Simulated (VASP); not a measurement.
All values below come from revPBE GGA, VASP's PBE PAW potentials (set 64) (plane waves; VASP).

VASP input:

**INCAR**
```
SYSTEM = InSb
PREC = Accurate; ENCUT = 520; LREAL = F
LASPH = T
EDIFF = 1E-6; NELM = 100; ALGO = Normal
LMAXMIX = 4
ISMEAR = 0; SIGMA = 0.05
GGA = RE
IBRION = 2; NSW = 60; ISIF = 3
EDIFFG = -0.01
LWAVE = F; LCHARG = F
```

File KPOINTS:
```
K-points
0
gamma
  6 6 6
0 0 0
```

### POSCAR
```
InSb
1.0
  0.0000000000   3.2400000000   3.2400000000
  3.2400000000   0.0000000000   3.2400000000
  3.2400000000   3.2400000000   0.0000000000
In Sb
1 1
Direct
  0.0000000000   0.0000000000   0.0000000000
  0.2500000000   0.2500000000   0.2500000000
```

POTCAR, in this order: In_d Sb (PBE.64 set). Program: vasp_std.

The resulting files:

OSZICAR:
```
       N       E                     dE             d eps       ncg     rms          rms(c)
DAV:   1     0.112711219070E+03    0.11271E+03   -0.81535E+03   416   0.139E+03
DAV:   2     0.117865404812E+01   -0.11153E+03   -0.10843E+03   431   0.302E+02
DAV:   3    -0.615932049429E+01   -0.73380E+01   -0.72020E+01   546   0.859E+01
DAV:   4    -0.636377034246E+01   -0.20445E+00   -0.20437E+00   491   0.171E+01
DAV:   5    -0.637290790763E+01   -0.91376E-02   -0.91374E-02   616   0.297E+00    0.417E+00
DAV:   6    -0.628930989933E+01    0.83598E-01   -0.16884E-01   546   0.695E+00    0.249E+00
DAV:   7    -0.628356356571E+01    0.57463E-02   -0.80943E-02   557   0.298E+00    0.687E-01
DAV:   8    -0.628682293402E+01   -0.32594E-02   -0.96549E-03   475   0.129E+00    0.237E-01
DAV:   9    -0.628786067654E+01   -0.10377E-02   -0.13422E-03   504   0.312E-01    0.842E-02
DAV:  10    -0.628812441147E+01   -0.26373E-03   -0.24405E-04   451   0.128E-01    0.293E-02
DAV:  11    -0.628822632276E+01   -0.10191E-03   -0.21575E-04   451   0.111E-01    0.161E-02
DAV:  12    -0.628822815453E+01   -0.18318E-05   -0.26274E-06   480   0.157E-02    0.578E-03
DAV:  13    -0.628823073657E+01   -0.25820E-05   -0.96242E-06   441   0.193E-02    0.259E-03
DAV:  14    -0.628823076476E+01   -0.28193E-07   -0.92434E-08   368   0.257E-03
   1 F= -.62882308E+01 E0= -.62880522E+01  d E =-.628823E+01
       N       E                     dE             d eps       ncg     rms          rms(c)
DAV:   1    -0.874592346172E+01   -0.24577E+01   -0.73537E+01   521   0.195E+02    0.861E+00
DAV:   2    -0.681319425614E+01    0.19327E+01   -0.40041E+00   501   0.414E+01    0.378E+00
DAV:   3    -0.637952420845E+01    0.43367E+00   -0.16075E+00   536   0.237E+01    0.105E+00
DAV:   4    -0.637120077341E+01    0.83234E-02   -0.58684E-02   486   0.309E+00    0.597E-01
DAV:   5    -0.636672475953E+01    0.44760E-02   -0.45427E-03   562   0.584E-01    0.449E-01
DAV:   6    -0.636600941643E+01    0.71534E-03   -0.20319E-03   469   0.475E-01    0.560E-02
DAV:   7    -0.636607290269E+01   -0.63486E-04   -0.79284E-04   534   0.540E-01    0.721E-02
DAV:   8    -0.636609823268E+01   -0.25330E-04   -0.25943E-04   426   0.260E-01    0.111E-02
DAV:   9    -0.636610587444E+01   -0.76418E-05   -0.12033E-05   486   0.284E-02    0.784E-03
DAV:  10    -0.636610644378E+01   -0.56934E-06   -0.37413E-06   441   0.150E-02
   2 F= -.63661064E+01 E0= -.63659279E+01  d E =-.778757E-01
       N       E                     dE             d eps       ncg     rms          rms(c)
DAV:   1    -0.651180830281E+01   -0.14570E+00   -0.35136E+00   516   0.352E+01    0.234E+00
DAV:   2    -0.639182870398E+01    0.11998E+00   -0.27675E-01   501   0.117E+01    0.833E-01
DAV:   3    -0.637279468285E+01    0.19034E-01   -0.57708E-02   541   0.466E+00    0.432E-01
DAV:   4    -0.637245786520E+01    0.33682E-03   -0.17840E-03   421   0.383E-01    0.289E-01
DAV:   5    -0.637227593854E+01    0.18193E-03   -0.34369E-04   462   0.178E-01    0.122E-01
DAV:   6    -0.637229978040E+01   -0.23842E-04   -0.12744E-04   600   0.107E-01    0.285E-02
DAV:   7    -0.637229773640E+01    0.20440E-05   -0.10282E-05   441   0.409E-02    0.444E-03
DAV:   8    -0.637229808206E+01   -0.34565E-06   -0.25716E-06   476   0.186E-02
   3 F= -.63722981E+01 E0= -.63721195E+01  d E =-.840673E-01
```

File OUTCAR:
```
------------------------ aborting loop because EDIFF is reached ----------------------------------------
  FORCE on cell =-STRESS in cart. coord.  units (eV):
  Direction    XX          YY          ZZ          XY          YZ          ZX
  --------------------------------------------------------------------------------------
  Total        0.0163490      0.0163490      0.0163490     -0.0000000      0.0000000      0.0000000
  in kB        0.3492031      0.3492031      0.3492031     -0.0000000      0.0000000      0.0000000
  external PRESSURE =       0.3492031 kB  Pullay stress =       0.0000000 kB
  volume of cell :       75.01
      direct lattice vectors                 reciprocal lattice vectors
     0.000000000  3.347321830  3.347321830    -0.149373148  0.149373148  0.149373148
     3.347321830 -0.000000000  3.347321830     0.149373148 -0.149373148  0.149373148
     3.347321830  3.347321830  0.000000000     0.149373148  0.149373148 -0.149373148
  FREE ENERGIE OF THE ION-ELECTRON SYSTEM (eV)
  ---------------------------------------------------
  free  energy   TOTEN  =        -6.3722980821 eV

  energy  without entropy=       -6.3719409934  energy(sigma->0) =       -6.37211954

 reached required accuracy - stopping structural energy minimisation
```
(Selected blocks of OUTCAR.)

**CONTCAR**
```
InSb
   1.00000000000000
     0.0000000000000000    3.3473218299187124    3.3473218299187124
     3.3473218299187124   -0.0000000000000000    3.3473218299187124
     3.3473218299187124    3.3473218299187124    0.0000000000000000
  In              Sb
     1     1
Direct
     0.0000000000000000    0.0000000000000000    0.0000000000000000
     0.2500000000000000    0.2500000000000000    0.2500000000000000
```

### OUTCAR
```
 val. band max:        4.2142127447   @ k =   0.0000   0.0000   0.0000

 cond. band min:       4.6534991980   @ k =   0.5000   0.0000   0.0000


 Fermi energy:         4.2294410250

 k-point     1 :       0.0000    0.0000    0.0000
  band No.  band energies     occupation
      1     -10.2410      2.00000
      2     -10.2410      2.00000
      3     -10.2410      2.00000
      4     -10.1814      2.00000
      5     -10.1814      2.00000
      6      -5.8943      2.00000
      7       3.5487      2.00000
      8       4.2142      1.33334
      9       4.2142      1.33334
     10       4.2142      1.33333
     11       7.1979      0.00000
     12       7.1979      0.00000
     13       7.1979      0.00000

 k-point     2 :       0.1667    0.0000    0.0000
  band No.  band energies     occupation
      1     -10.2485      2.00000
      2     -10.2373      2.00000
      3     -10.2373      2.00000
      4     -10.1816      2.00000
      5     -10.1816      2.00000
      6      -5.6813      2.00000
      7       1.7664      2.00000
      8       3.9334      2.00000
      9       3.9334      2.00000
     10       4.9843      0.00000
     11       7.5973      0.00000
     12       7.5973      0.00000
     13       7.8111      0.00000

 k-point     3 :       0.3333    0.0000    0.0000
  band No.  band energies     occupation
      1     -10.2636      2.00000
      2     -10.2308      2.00000
      3     -10.2308      2.00000
      4     -10.1809      2.00000
      5     -10.1809      2.00000
      6      -5.1419      2.00000
      7      -0.1022      2.00000
      8       3.5175      2.00000
      9       3.5175      2.00000
     10       4.7964      0.00000
     11       8.0013      0.00000
     12       8.0013      0.00000
     13       9.7554      0.00000

 k-point     4 :       0.5000    0.0000    0.0000
  band No.  band energies     occupation
      1     -10.2711      2.00000
      2     -10.2281      2.00000
      3     -10.2281      2.00000
...
```

Energy and stress use the plane-wave basis of the starting cell. Unless said otherwise, spin-orbit coupling is left out, though it shifts the bands of the heavy elements here.

The compound is InSb in the zinc blende structure. This run relaxes it. The printed band edges don't bound a gap: the threefold level at Γ is only partly filled, so the run gives a zero-gap state, with the s-like conduction level wrongly below the valence top. Real InSb is a narrow-gap semiconductor. Symmetry was kept, so distortions that lower it aren't found.
